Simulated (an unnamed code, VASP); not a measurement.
**Cross-check of Te2Pt (1T-PtTe2 3 layers, AA) between VASP and the unnamed code**

One calculation is typed for both programs; each brings its own data sets. How far apart do they land? Of the first pair: The structure shown is the start of the unnamed-code relaxation below; VASP solves that cell, so the two are compared at the walk's first step.

Method: plane waves, with VASP 6.6.1 beside it; PBE with D3(BJ), in the unnamed code.

## 1. Starting point

The cell holds 9 atoms: 6 Te and 3 Pt. Its edges and angles: a = 4.020 Å, b = 4.020 Å, c = 58.845 Å, α = 90.0°, β = 90.0°, γ = 120.0°. Vacuum lies along c.

## 2. The unnamed code: relaxation, PBE with D3(BJ)

The unnamed code runs on its PAW soft_1 files.

The two programs are compared at the cell with which this relaxation starts, whose forces are those of its first step.

input.yaml reads:

```yaml
crystal:
  lattice:
    - [4.02, 0.0, 0.0]
    - [-2.01, 3.4814221232, 0.0]
    - [0.0, 0.0, 58.8449803277]
  atoms:
    - { symbol: Te, position: [0.6666666667, 0.3333333333, 0.3815108761] }
    - { symbol: Pt, position: [0.0, 0.0, 0.4023140675] }
    - { symbol: Te, position: [0.3333333333, 0.6666666667, 0.4231172589] }
    - { symbol: Te, position: [0.6666666667, 0.3333333333, 0.4791968086] }
    - { symbol: Pt, position: [0.0, 0.0, 0.5] }
    - { symbol: Te, position: [0.3333333333, 0.6666666667, 0.5208031914] }
    - { symbol: Te, position: [0.6666666667, 0.3333333333, 0.5768827411] }
    - { symbol: Pt, position: [0.0, 0.0, 0.5976859325] }
    - { symbol: Te, position: [0.3333333333, 0.6666666667, 0.6184891239] }
  periodic: [true, true, false]
kpoints:
  mp_grid: { grid: [12, 12, 1] }
hamiltonian:
  xc: pbe
  dispersion: d3bj
  pseudopotentials: { kind: paw, paw: { folder: soft_1 } }
scf:
  occupations: { method: fermi_dirac, width: 0.05 }
  convergence: { dr2_threshold: 1.0e-09 }
relax:
  f_tol: 0.004
  max_steps: 90
  cell: {}
output:
  write_potential: true
  write_density: true
  volumetric_format: npy
```

Started as:

```console
> dft run input.yaml --threads 4 --pin off --max-ram 8192MiB --backend cpu --events-out ev --progress --plain --runs-dir out
```

Numbers of over 12 decimals in the logs are rounded to 6 here.

Output:

```text
Warning: relax.cell: scf.convergence.dr2_threshold = 1e-9 eV is looser than the 1.56968873019e-10 eV advised for a relaxation that steers and ends on the stress (1e-10 eV for each atom of the cell: 9, times the square of relax.cell.stress_2d_tol = 0.05 N/m over 23.9 Å (the atoms' height at the walk's start and 5 Å past either face), 2.088e-2 GPa, over a crystal's default 0.05). What an SCF threshold leaves in a stress goes as its square root, and in the free energy as the threshold itself, and one threshold admits the most on a small cell: [figures from the program's tests cut] Set scf.convergence.dr2_threshold to 1.56968873019e-10 eV or tighter. [rest of the remark cut]
Engine: dft, aarch64-unknown-linux-gnu
Pseudopotentials: kind: paw
Pseudopotential: Te, paw, valence charge 16, recommended cutoff 420 eV (normal), soft_1/Te.paw
Pseudopotential: Pt, paw, valence charge 18, recommended cutoff 420 eV (normal), soft_1/Pt.paw
Functional definition: PBE
  parameter kappa = 0.804
  parameter beta = 0.066725
  exchange = pbe_x(kappa = kappa, mu = beta*pi^2/3)
  correlation = pbe_c(beta = beta)
Crystal: 9 atoms, lattice volume = 823.554 Å³
Basis set: ecut = 420 eV, 16181 PW (Γ), exchange–correlation on 54×54×800 points (8 copies of the dense FFT grid, shifted against one another)
Bands: 90, of which v1, the nominal top of the filled ones, is band 75 counted from 1 (74 counted from 0)
Symmetry: 12 space group operations
Space group: P-3m1 (ITA 164), of the structure as read, at distance tolerance 9.4e-5 Å
k-points: 19 of 144
Non-local potential: Te, projectors of the file, l = 0: 2, l = 1: 2, l = 2: 2, l = 3: 1
Non-local potential: Pt, projectors of the file, l = 0: 3, l = 1: 2, l = 2: 2, l = 3: 1
PAW form: soft (Blöchl's): semilocal exchange-correlation on the pseudo side does not see the compensation charge
PAW one-centre angular grid: Te, 590 points (default); XC on 64 Gauss nodes
PAW one-centre angular grid: Pt, 590 points (default); XC on 64 Gauss nodes
Initial density: superposition of atomic densities (neutral atoms: chi_scale 0, normalization atom)
Initial wavefunctions: pseudopotential atomic-orbital guess
Functional: x = pbe(κ = 0.804, μ = 0.219515), c = pbe(β = 0.066725)
SCF iter   1: F=—  HF=-79462.050762 eV  |F-HF|=—  |Δ(HF+E_count)|=         —  Δρ=2.96e-2  dr2=6.77e0  ethr=3.10e-3  ⟨swp⟩=15.6  Hψ=10703  notcnv=0  defer=14
preconditioner: auto → LDOS  [metal: Δε(μ)=0.102 eV  Ē_g=8.875 eV  σ=0.050 eV  W_gap=0.47  n_scr=152 (ndim 8)  ℏωp=10.5 eV  f_vac=0.699  D(μ)=0.85/eV (n_scr^D=8)  β→1.0]
SCF iter   2: F=—  HF=-79466.184113 eV  |F-HF|=—  |Δ(HF+E_count)|=    4.13e0  Δρ=4.26e-2  dr2=2.62e1  ethr=3.10e-3  ⟨swp⟩=5.1  Hψ=5046  notcnv=0  defer=105  recentre
SCF iter   3: F=—  HF=-79460.909408 eV  |F-HF|=—  |Δ(HF+E_count)|=    5.27e0  Δρ=8.85e-3  dr2=4.46e-1  ethr=3.10e-3  ⟨swp⟩=4.1  Hψ=4461  notcnv=0  defer=86
SCF iter   4: F=—  HF=-79460.839903 eV  |F-HF|=—  |Δ(HF+E_count)|=   6.95e-2  Δρ=1.37e-3  dr2=5.29e-2  ethr=2.97e-4  ⟨swp⟩=3.5  Hψ=3609  notcnv=0  defer=109
SCF iter   5: F=—  HF=-79460.831773 eV  |F-HF|=—  |Δ(HF+E_count)|=   8.13e-3  Δρ=3.92e-4  dr2=2.76e-3  ethr=3.53e-5  ⟨swp⟩=4.2  Hψ=3413  notcnv=0  defer=109
SCF iter   6: F=—  HF=-79460.831749 eV  |F-HF|=—  |Δ(HF+E_count)|=   2.38e-5  Δρ=1.26e-4  dr2=6.63e-4  ethr=1.84e-6  ⟨swp⟩=3.7  Hψ=3455  notcnv=0  defer=109
SCF iter   7: F=—  HF=-79460.831851 eV  |F-HF|=—  |Δ(HF+E_count)|=   1.02e-4  Δρ=8.68e-5  dr2=9.66e-5  ethr=4.42e-7  ⟨swp⟩=2.6  Hψ=2377  notcnv=0  defer=109
SCF iter   8: F=—  HF=-79460.831854 eV  |F-HF|=—  |Δ(HF+E_count)|=   2.55e-6  Δρ=1.78e-5  dr2=6.99e-6  ethr=6.44e-8  ⟨swp⟩=3.2  Hψ=2906  notcnv=0  defer=109
SCF iter   9: F=—  HF=-79460.831771 eV  |F-HF|=—  |Δ(HF+E_count)|=   8.27e-5  Δρ=5.47e-6  dr2=5.02e-7  ethr=4.66e-9  ⟨swp⟩=3.1  Hψ=3471  notcnv=0  defer=109
SCF iter  10: F=—  HF=-79460.831771 eV  |F-HF|=—  |Δ(HF+E_count)|=   7.93e-8  Δρ=1.70e-6  dr2=7.25e-8  ethr=3.34e-10  ⟨swp⟩=3.2  Hψ=3141  notcnv=0  defer=109
SCF iter  11: F=—  HF=-79460.831771 eV  |F-HF|=—  |Δ(HF+E_count)|=   7.24e-8  Δρ=5.75e-7  dr2=7.73e-9  ethr=4.83e-11  ⟨swp⟩=3.2  Hψ=2937  notcnv=0  defer=109
SCF iter  12: F=-79460.831771 eV  HF=-79460.831771 eV  |F-HF|=3.97e-9  |Δ(HF+E_count)|=   1.54e-8  Δρ=1.77e-7  dr2=7.09e-10  ethr=1.00e-12  ⟨swp⟩=13.2  Hψ=13319  notcnv=0
SCF 1 converged in 12 iterations: F = -79460.831771 eV  dr2 = 7.09e-10
[...]
SCF converged after 7 iterations
an eigenvalue changed by more than its tolerance at an iteration that met the thresholds in force, so the SCF went on 2 times, its first undamped step at iteration 6: the last check found none over its tolerance
Free energy (F): -79462.082741 eV
Harris-Foulkes:  -79462.082741 eV  (|F-HF|=3.64e-10)
Internal energy: -79462.043189 eV  (E = F + TS)
E sigma→0 (E₀):  -79462.062965 eV
Entropy (-TS):   -0.039552 eV (-4.395 meV/atom)
Fermi energy:    -4.339958 eV
--- Per-component energies (eV) ---
  E_band       = -4809.912094
  E_kinetic    = 2827.723260
  E_local      = -1418377.423994  (includes V_loc(G=0)·N_el)
  E_nonlocal   = 1002.420670
  E_hartree    = 707245.781176
  E_xc         = -1434.835906
  E_vxc        = -1429.807574  (∫ρ·V_xc dr)
  E_paw        = -56476.717570  (= ΣΔE_a)
  E_vpaw       = -3324.406652  (= ΣTr[D̂ρ^β])
  E_aug_tail   = 0.003730  (compensation charges beyond the density's cutoff)
  E_ewald      = 685755.377953
  E_disp       = -4.372508  (pairwise vdW)
  E_smearing   = -0.039552  (= −TS)
  E_closure    = 0.000000  (closes the sum)
  Σ components = -79462.082741   (vs F -79462.082741, Δ=0.00e0)
--- Forces (eV/Å), atoms counted from 1 ---
  atom   1  Te     0.00000000     0.00000000     0.00018076
  atom   2  Pt    -0.00000000     0.00000000    -0.00031197
  atom   3  Te    -0.00000000    -0.00000000     0.00038066
  atom   4  Te     0.00000000     0.00000000     0.00005970
  atom   5  Pt     0.00000000     0.00000000     0.00000000
  atom   6  Te    -0.00000000     0.00000000    -0.00005970
  atom   7  Te     0.00000000     0.00000000    -0.00038066
  atom   8  Pt     0.00000000    -0.00000000     0.00031197
  atom   9  Te    -0.00000000    -0.00000000    -0.00018076
  max |Σ_I F_I| component: 2.31e-18 eV/Å
--- 2D stress c σ (N/m, compression-positive) ---
       -0.007879      -0.000000       0.000000
       -0.000000      -0.007879       0.000000
        0.000000       0.000000      -0.000000
  P = ½ c Tr σ = -0.0079 N/m
--- Band table (eV; the first three rows and the last of 19) ---
  k-point 0: bands = [... 71 lower, -4.8268, -4.8268, -4.6488, -3.4577, -3.2236, -3.2236, -2.6380, -2.6380, ... 11 higher]
  k-point 1: bands = [... 71 lower, -5.1392, -4.8580, -4.2009, -3.9445, -3.3590, -3.1891, -2.9593, -2.7413, ... 11 higher]
  k-point 2: bands = [... 71 lower, -5.3476, -5.0436, -5.0268, -4.3303, -3.6114, -3.5812, -3.3893, -2.8668, ... 11 higher]
  k-point 18: bands = [... 71 lower, -6.6336, -6.6336, -6.2154, -6.2154, -4.3858, -4.3858, -3.4182, -3.4182, ... 11 higher]
  the weakly bound empty levels are not read free of the cell's end (no_gap_told)
--- Relaxed structure (8 steps of the walk, 8 accepted, 1 SCFs on fresh bases) ---
  F+E_penalty+E_count = -79462.08274075 eV   max|allowed force component| = 3.807e-4 eV/Å   (the final SCF, on the basis selected at the relaxed cell)
  cell:  # Å, volume = 826.1069 Å³
    - [4.026225, 0, 0]
    - [-2.013113, 3.486813, 0]
    - [0, 0, 58.8449803277]
  atoms:
    - { symbol: Te, position: [0.666667, 0.333333, 0.389025] }
    - { symbol: Pt, position: [1.140056168231079e-17, 0, 0.412837] }
    - { symbol: Te, position: [0.333333, 0.666667, 0.435819] }
    - { symbol: Te, position: [0.666667, 0.333333, 0.476708] }
    - { symbol: Pt, position: [0, 0, 0.500000] }
    - { symbol: Te, position: [0.333333, 0.666667, 0.523292] }
    - { symbol: Te, position: [0.666667, 0.333333, 0.564181] }
    - { symbol: Pt, position: [-1.1400561682310792e-17, 0, 0.587163] }
    - { symbol: Te, position: [0.333333, 0.666667, 0.610975] }
```

Run time: 4.3 min. Hardware: 4 threads of Arm Neoverse V1, shared host; peak memory 2.4 GiB.

## 3. VASP: single point, PBE with D3(BJ), start cell, pair 1

The same cell, functional, mesh and smearing now go to VASP, with its own data sets.

Lines of VASP's logs that name or quote its potential files are left out.

INCAR reads:

```
SYSTEM = Te2Pt
PREC = Accurate
ENCUT = 400
EDIFF = 1E-06
NELM = 120
ISMEAR = -1
SIGMA = 0.05
LREAL = .FALSE.
ALGO = Normal
GGA = PE
IVDW = 12
NBANDS = 42
LASPH = .TRUE.
LORBIT = 11
LWAVE = .FALSE.
LCHARG = .FALSE.
ISIF = 2
LDIPOL = .TRUE.
IDIPOL = 3
DIPOL = 0.5 0.5 0.5
LVHAR = .TRUE.
GGA_COMPAT = .FALSE.
NELMDL = -8
KPAR = 2
```

POSCAR reads:

```
Te2Pt
1.0
    4.0200000000      0.0000000000      0.0000000000
   -2.0100000000      3.4814220000      0.0000000000
    0.0000000000      0.0000000000     58.8449800000
Te Pt
6 3
Direct
    0.6666666667      0.3333333333      0.3815108782
    0.3333333333      0.6666666667      0.4231172651
    0.6666666667      0.3333333333      0.4791968151
    0.3333333333      0.6666666667      0.5208032019
    0.6666666667      0.3333333333      0.5768827519
    0.3333333333      0.6666666667      0.6184891218
    0.0000000000      0.0000000000      0.4023140632
    0.0000000000      0.0000000000      0.5000000000
    0.0000000000      0.0000000000      0.5976859368
```

KPOINTS reads:

```
Automatic mesh
0
Gamma
12 12 1
0 0 0
```

The projector-augmented-wave data sets are Te and Pt (PBE family, release 64).

Started as:

```console
> mpirun -np 2 vasp_std
```

Output:

```text
[banner, memory and clock lines left out]
running    2 mpi-ranks, on    1 nodes
 distrk:  each k-point on    1 cores,    2 groups
 distr:  one band on    1 cores,    1 groups

 POSCAR found type information on POSCAR TePt
 POSCAR found :  2 types and       9 ions
 LDA part: xc-table for (Slater+PW92), standard interpolation
|                                                                             |
|           W    W    AA    RRRRR   N    N  II  N    N   GGGG   !!!           |
|           W    W   A  A   R    R  NN   N  II  NN   N  G    G  !!!           |
|           W    W  A    A  R    R  N N  N  II  N N  N  G       !!!           |
|           W WW W  AAAAAA  RRRRR   N  N N  II  N  N N  G  GGG   !            |
|           WW  WW  A    A  R   R   N   NN  II  N   NN  G    G                |
|           W    W  A    A  R    R  N    N  II  N    N   GGGG   !!!           |
|                                                                             |
|     One of the lattice vectors is very long (>50 A), but AMIN is rather     |
|     large. This can spoil convergence since charge sloshing might occur     |
|     along the long lattice vector. If problems with convergence are         |
|     observed, try to decrease AMIN to a smaller value (e.g. 0.01).          |
|     Note: This warning only applies if the self-consistency cycle is        |
|     used.                                                                   |
|                                                                             |

 POSCAR, INCAR and KPOINTS ok, starting setup
 FFT: planning ... GRIDC
 FFT: planning ... GRID_SOFT
 FFT: planning ... GRID
 WAVECAR not read
 entering main loop
       N       E                     dE             d eps       ncg     rms          rms(c)
DAV:   1     0.483166749945E+03    0.48317E+03   -0.18649E+04  1628   0.935E+02
DAV:   2     0.251638777679E+02   -0.45800E+03   -0.43740E+03  2386   0.189E+02
DAV:   3    -0.388306542087E+02   -0.63995E+02   -0.62690E+02  1982   0.766E+01
DAV:   4    -0.409548410621E+02   -0.21242E+01   -0.21004E+01  2144   0.155E+01
DAV:   5    -0.410083945644E+02   -0.53554E-01   -0.53456E-01  2166   0.280E+00
DAV:   6    -0.410101663323E+02   -0.17718E-02   -0.17715E-02  2096   0.439E-01
DAV:   7    -0.410102357795E+02   -0.69447E-04   -0.69445E-04  2272   0.878E-02
DAV:   8    -0.410102386603E+02   -0.28808E-05   -0.28803E-05  1880   0.147E-02    0.244E+01
DAV:   9    -0.399632080718E+02    0.10470E+01   -0.69033E+00  1668   0.170E+01    0.178E+01
DAV:  10    -0.397602744785E+02    0.20293E+00   -0.26374E+00  1654   0.110E+01    0.586E+00
DAV:  11    -0.395912984081E+02    0.16898E+00   -0.27133E-01  1694   0.365E+00    0.161E+00
DAV:  12    -0.395695340902E+02    0.21764E-01   -0.17116E-01  1656   0.245E+00    0.469E-01
DAV:  13    -0.395702313756E+02   -0.69729E-03   -0.12463E-02  1880   0.538E-01    0.715E-01
DAV:  14    -0.395706675100E+02   -0.43613E-03   -0.67585E-04  1860   0.119E-01    0.226E-01
[...]
DAV:  19    -0.395701980001E+02   -0.44670E-05   -0.13395E-06  1126   0.567E-03    0.142E-02
DAV:  20    -0.395702023735E+02   -0.43734E-05   -0.49943E-07  1168   0.345E-03    0.407E-03
DAV:  21    -0.395702085137E+02   -0.61403E-05   -0.59048E-07  1200   0.285E-03    0.282E-03
DAV:  22    -0.395702120972E+02   -0.35834E-05   -0.14484E-07  1094   0.143E-03    0.192E-03
DAV:  23    -0.395702164142E+02   -0.43170E-05   -0.21073E-07  1166   0.937E-04    0.799E-04
DAV:  24    -0.395702194873E+02   -0.30732E-05   -0.22626E-07  1194   0.852E-04    0.592E-04
DAV:  25    -0.395702208372E+02   -0.13499E-05   -0.52312E-08  1076   0.664E-04    0.673E-04
DAV:  26    -0.395702216663E+02   -0.82905E-06   -0.45355E-08  1054   0.382E-04
   1 F= -.43600546E+02 E0= -.43591502E+02  d E =-.180869E-01
```

(Continued in part 2 of 2.)

[Lines on the potential files, build, host, timing and source positions are cut from VASP's logs without a mark.]

[Logs are printed without paths, hosts, clocks, repeated set-up lines and the standing remarks that a program may print on its own settings, such as how far it seeks lower states.]

[Hosts, paths, dates, database ids (printed as entryN), source tags and the programs' standing remarks are cut or masked in the printed files.]

[VASP runs that did not converge can be left out without a line of their own.]
